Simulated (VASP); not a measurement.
# TcS2 (Fm-3m) in VASP: notebook

The runs below take TcS2 through single point, with PBE+U.

Program: VASP 6.6.1. These are calculated values, not measurements. Logs are shortened: lines on timing, memory, paths and dates and some standing lists are left out, and cuts for length are marked.

## 1. The cell of the first run

The structure is cubic, space group Fm-3m (No. 225). The conventional cell has a = 5.980 Å, b = 5.980 Å, c = 5.980 Å, α = 90.00°, β = 90.00°, γ = 90.00°. Within 3.4 Å of Tc (site symmetry m-3m) lie 8 S at 2.59 Å. S (site symmetry -43m) has 4 Tc at 2.59 Å and 6 S at 2.99 Å within 3.4 Å.

## 2. Single point, PBE+U, collinear spin

Contents of INCAR:

```
SYSTEM = TcS2
PREC     = Accurate       ! precision mode
ENCUT    = 500            ! plane-wave cutoff, eV
EDIFF    = 1E-6           ! SCF threshold, eV
ISMEAR   = 0              ! smearing method
SIGMA    = 0.05           ! smearing width, eV
LREAL    = .False.        ! projectors in reciprocal space
LASPH    = .True.         ! aspherical terms in the spheres
NELM     = 200            ! most SCF steps
ALGO     = Normal         ! electronic algorithm
ISIF     = 2              ! what is computed and relaxed
LWAVE    = .False.        ! write WAVECAR
LCHARG   = .True.         ! write CHGCAR
ISPIN    = 2              ! spin polarisation
MAGMOM   = 3 0 0          ! initial moments
LORBIT   = 11             ! projections on sites
LMAXMIX  = 4              ! l up to which the mixer works
LDAU     = .True.         ! DFT+U
LDAUTYPE = 1            
LDAUL    = 2 -1           ! shell
LDAUU    = 8 0            ! U, eV
LDAUJ    = 0.9 0        
LDAUPRINT= 1            
GGA      = PE             ! functional
LELF     = .True.         ! ELF
LVHAR    = .True.       
NBANDS   = 24             ! bands
GGA_COMPAT= .False.
```

Contents of KPOINTS:

```
Automatic mesh
0
Gamma
  6 6 6
  0 0 0
```

Contents of POSCAR:

```
TcS2
1.0
    0.0000000000      2.9899595100      2.9899595100
    2.9899595100      0.0000000000      2.9899595100
    2.9899595100      2.9899595100      0.0000000000
Tc S
1 2
Direct
    0.0000000000      0.0000000000      0.0000000000
    0.2500000000      0.2500000000      0.2500000000
    0.7500000000      0.7500000000      0.7500000000
```

Potentials or basis: VASP PAW PBE potentials, release 64 (Tc_pv, S).

Command:

```
$ cat potpaw_PBE.64/Tc_pv/POTCAR potpaw_PBE.64/S/POTCAR > POTCAR
$ mpirun -np 1 vasp_std > vasp.out
```

OUTCAR:

```text
SYSTEM = TcS2
   PREC = Accurate
   ENCUT = 500
   EDIFF = 1E-6
   ISMEAR = 0
   LREAL = .False.
   LASPH = .True.
   NELM = 200
   ISIF = 2
   ISPIN = 2
   LORBIT = 11
   GGA = PE

 ion  position               nearest neighbor table
   1  0.000  0.000  0.000-   3 2.59   3 2.59   3 2.59   2 2.59   2 2.59   2 2.59   3 2.59   2 2.59

   2  0.250  0.250  0.250-   1 2.59   1 2.59   1 2.59   1 2.59
   3  0.750  0.750  0.750-   1 2.59   1 2.59   1 2.59   1 2.59

  LATTYP: Found a face centered cubic cell.
 ALAT       =     5.9799190200

  Lattice vectors:

 A1 = (   0.0000000000,   2.9899595100,   2.9899595100)
 A2 = (   2.9899595100,   0.0000000000,   2.9899595100)
 A3 = (   2.9899595100,   2.9899595100,   0.0000000000)

Analysis of symmetry for initial positions (statically):
=====================================================================
 Subroutine PRICEL returns:
 Original cell was already a primitive cell.

 Routine SETGRP: Setting up the symmetry group for a
 face centered cubic supercell.

 Subroutine GETGRP returns: Found 48 space group operations
 (whereof 48 operations were pure point group operations)
 out of a pool of 48 trial point group operations.

The static configuration has the point symmetry O_h .

Analysis of symmetry for dynamics (positions and initial velocities):
=====================================================================
 Subroutine PRICEL returns:
 Original cell was already a primitive cell.

 Routine SETGRP: Setting up the symmetry group for a
 face centered cubic supercell.

 Subroutine GETGRP returns: Found 48 space group operations
 (whereof 48 operations were pure point group operations)
 out of a pool of 48 trial point group operations.

The dynamic configuration has the point symmetry O_h .

Analysis of structural, dynamic, and magnetic symmetry:
=====================================================================
 Subroutine PRICEL returns:
 Original cell was already a primitive cell.

 Routine SETGRP: Setting up the symmetry group for a
 face centered cubic supercell.

 Subroutine GETGRP returns: Found 48 space group operations
 (whereof 48 operations were pure point group operations)
 out of a pool of 48 trial point group operations.

The overall configuration has the point symmetry O_h .

[... 161 lines left out ...]
  o =  0.8342  v =  1.0000  0.0000  0.0000  0.0000  0.0000  0.0000  0.0000  0.0000  0.0000  0.0000      0.0000  0.0000  0.0000  0.0000  0.0000  0.0000  0.0000  0.0000  0.0000  0.0000
  o =  0.8342  v =  0.0000 -0.9876 -0.0000  0.1568  0.0000  0.0000  0.0000  0.0000  0.0000  0.0000      0.0000  0.0000  0.0000  0.0000  0.0000  0.0000  0.0000  0.0000  0.0000  0.0000
  o =  0.9173  v =  0.0000  0.0000 -0.5676  0.0000  0.8233  0.0000  0.0000  0.0000  0.0000  0.0000      0.0000  0.0000  0.0000  0.0000  0.0000  0.0000  0.0000  0.0000  0.0000  0.0000
  o =  0.9173  v =  0.0000  0.0000 -0.8233 -0.0000 -0.5676  0.0000  0.0000  0.0000  0.0000  0.0000      0.0000  0.0000  0.0000  0.0000  0.0000  0.0000  0.0000  0.0000  0.0000  0.0000

 number of electron      25.0000005 magnetization       3.0049085

 Free energy of the ion-electron system (eV)
  ---------------------------------------------------
  ext. energy  EPLUGINS =         0.00000000
  ---------------------------------------------------
  free energy    TOTEN  =       -12.41468266 eV

  energy without entropy =      -12.41021629  energy(sigma->0) =      -12.41244948

 E-fermi :   8.2940     XC(G=0): -10.8311

 val. band max:        8.2926307537   @ k =  -0.1667   0.1667   0.0000
 cond. band min:       8.3159846551   @ k =   0.5000   0.3333   0.0000
 fundamental gap:      0.0233539013
 Fermi energy:         8.2939971876

 spin component 1

 k-point     1 :       0.0000    0.0000    0.0000
  band No.  band energies     occupation
      1     -33.2320      1.00000
      2     -33.2320      1.00000
      3     -33.2320      1.00000
      4      -7.2311      1.00000
      5      -2.8577      1.00000
      6       0.3176      1.00000
[... 421 lines left out ...]
     23      20.4812      0.00000
     24      20.7213      0.00000
 Fermi energy:         8.2939971876

 spin component 2

 k-point     1 :       0.0000    0.0000    0.0000
  band No.  band energies     occupation
      1     -30.4924      1.00000
      2     -30.4924      1.00000
      3     -30.4924      1.00000
      4      -7.5099      1.00000
      5      -3.3875      1.00000
      6       2.4646      1.00000
[... 421 lines left out ...]
     23      21.2255      0.00000
     24      21.4397      0.00000

------------------------ aborting loop because EDIFF is reached ----------------------------------------

  FORCE on cell =-STRESS in cart. coord.  units (eV):
  Direction    XX          YY          ZZ          XY          YZ          ZX
  --------------------------------------------------------------------------------------
  -------------------------------------------------------------------------------------
  Total        5.0681991      5.0681991      5.0681991     -0.0000000     -0.0000000     -0.0000000
  in kB      151.8932007    151.8932007    151.8932007     -0.0000000     -0.0000000     -0.0000000
  external PRESSURE =     151.8932007 kB  Pullay stress =       0.0000000 kB

 VOLUME and BASIS-vectors are now :
 -----------------------------------------------------------------------------
  energy-cutoff  :      500.00
  volume of cell :       53.46
      direct lattice vectors                 reciprocal lattice vectors
     0.000000000  2.989959510  2.989959510    -0.167226345  0.167226345  0.167226345
     2.989959510  0.000000000  2.989959510     0.167226345 -0.167226345  0.167226345
     2.989959510  2.989959510  0.000000000     0.167226345  0.167226345 -0.167226345

 POSITION                                       TOTAL-FORCE (eV/Angst)
 -----------------------------------------------------------------------------------
      0.00000      0.00000      0.00000         0.000000     -0.000000      0.000000
      1.49498      1.49498      1.49498        -0.000000     -0.000000     -0.000000
      4.48494      4.48494      4.48494         0.000000      0.000000      0.000000
 -----------------------------------------------------------------------------------
    total drift:                                0.000000     -0.000000      0.000000

  FREE ENERGIE OF THE ION-ELECTRON SYSTEM (eV)
  ---------------------------------------------------
  free  energy   TOTEN  =       -12.4146826594 eV

  energy  without entropy=      -12.4102162940  energy(sigma->0) =      -12.41244948

 total charge

# of ion       s       p       d       tot
------------------------------------------
    1        0.306   6.360   4.907  11.573
    2        1.390   2.318   0.000   3.708
    3        1.390   2.318   0.000   3.708
--------------------------------------------------
tot          3.086  10.995   4.907  18.989

 magnetization (x)

# of ion       s       p       d       tot
------------------------------------------
    1        0.049   0.069   3.704   3.822
    2        0.014  -0.356   0.000  -0.342
    3        0.014  -0.356   0.000  -0.342
--------------------------------------------------
tot          0.077  -0.643   3.704   3.139
```

stdout:

```text
POSCAR found type information on POSCAR TcS
 POSCAR found :  2 types and       3 ions
 scaLAPACK will be used
 LDA part: xc-table for (Slater+PW92), standard interpolation
 POSCAR, INCAR and KPOINTS ok, starting setup
 FFT: planning ... GRIDC
 FFT: planning ... GRID_SOFT
 FFT: planning ... GRID
 WAVECAR not read
 entering main loop
```

Wall time 2 min (1 thread of Intel Xeon 8259CL, shared host); peak memory 0.18 GiB.

What came out:

```
Free energy                                           : -12.4147 eV
Pressure                                              : 15.2 GPa
Band gap on the k mesh                                : zero (filled and empty bands overlap)
Net moment                                            : 3.00 μB per cell
Site moments                                          : Tc +3.82; S -0.34 μB
Valence electrons inside the program's atomic spheres : Tc 11.57; S 3.71
```

Eigenvalues of the final occupation matrices:
| site | spin | trace | eigenvalues |
| --- | --- | --- | --- |
| site 1 d | 1 | 4.34 | 0.83 0.83 0.83 0.92 0.92 |
| site 1 d | 2 | 0.61 | 0.02 0.02 0.19 0.19 0.19 |

Caveat: the cell stands under pressure.

## 3. Single point, PBE+U, collinear spin

Contents of INCAR:

```
SYSTEM = TcS2
ALGO = Normal ; EDIFF = 1E-6
ENCUT = 500 ; GGA = PE
GGA_COMPAT = .FALSE. ; ISIF = 2
ISMEAR = 0 ; ISPIN = 2
LASPH = .TRUE. ; LCHARG = .FALSE.
LDAU = .TRUE. ; LDAUJ = 0.9 0
LDAUL = 2 -1 ; LDAUPRINT = 1
LDAUTYPE = 1 ; LDAUU = 8 0
LMAXMIX = 4 ; LORBIT = 11
LREAL = .FALSE. ; LWAVE = .FALSE.
MAGMOM = 3.5 -0.39 -0.39 ; NBANDS = 24
NELM = 200 ; PREC = Accurate
SIGMA = 0.05
```

Contents of KPOINTS:

```
k-points
0
G
  6 6 6
  0 0 0
```

POSCAR is that of step 2.

Potentials or basis: VASP PAW PBE potentials, release 64 (Tc_pv, S).

Command:

```
$ cat potpaw_PBE.64/Tc_pv/POTCAR potpaw_PBE.64/S/POTCAR > POTCAR
$ mpirun -np 1 vasp_std > vasp.out
```

It took 1.7 min on 1 thread of Intel Xeon 8259CL, shared host; peak memory 0.18 GiB.

It converged, with:

```
Free energy                                           : -12.4147 eV
Pressure                                              : 15.2 GPa
Band gap on the k mesh                                : zero (filled and empty bands overlap)
Net moment                                            : 3.00 μB per cell
Site moments                                          : Tc +3.82; S -0.34 μB
Valence electrons inside the program's atomic spheres : Tc 11.57; S 3.71
```

Levels at points of the mesh, in eV from the Fermi level:
Spin up:
| k point | band 10 | band 11 | band 12 | band 13 | band 14 | band 15 | band 16 | band 17 | band 18 | band 19 |
| --- | --- | --- | --- | --- | --- | --- | --- | --- | --- | --- |
| (0.00, 0.00, 0.00) | -6.41 | -1.05 | -1.05 | -1.05 | 0.00 | 0.00 | 0.00 | 3.89 | 3.89 | 3.89 |
| (0.50, 0.00, 0.00) | -5.55 | -3.47 | -3.46 | -3.46 | -2.69 | 0.04 | 0.04 | 6.26 | 6.86 | 8.10 |
| (0.50, 0.50, 0.00) | -5.50 | -5.50 | -5.16 | -3.56 | 0.47 | 1.34 | 1.34 | 2.90 | 6.84 | 7.45 |
Spin down:
```csv
k point,band 7,band 8,band 9,band 10,band 11,band 12,band 13,band 14,band 15,band 16
"(0.00, 0.00, 0.00)",-5.83,-5.83,-1.43,-1.43,-1.43,1.31,1.31,4.37,4.37,4.37
"(0.50, 0.00, 0.00)",-4.84,-4.28,-3.75,-3.72,-3.72,1.60,1.60,2.33,4.65,4.65
"(0.50, 0.50, 0.00)",-5.72,-5.72,-2.11,-2.11,-0.03,0.55,2.48,2.86,3.31,3.31
```

Eigenvalues of the final occupation matrices:
| site | spin | trace | eigenvalues |
| --- | --- | --- | --- |
| site 1 d | 1 | 4.34 | 0.83 0.83 0.83 0.92 0.92 |
| site 1 d | 2 | 0.61 | 0.02 0.02 0.19 0.19 0.19 |

Caveat: the cell stands under pressure.

The gap in the log of VASP goes by the Fermi energy; the results here count the filled bands.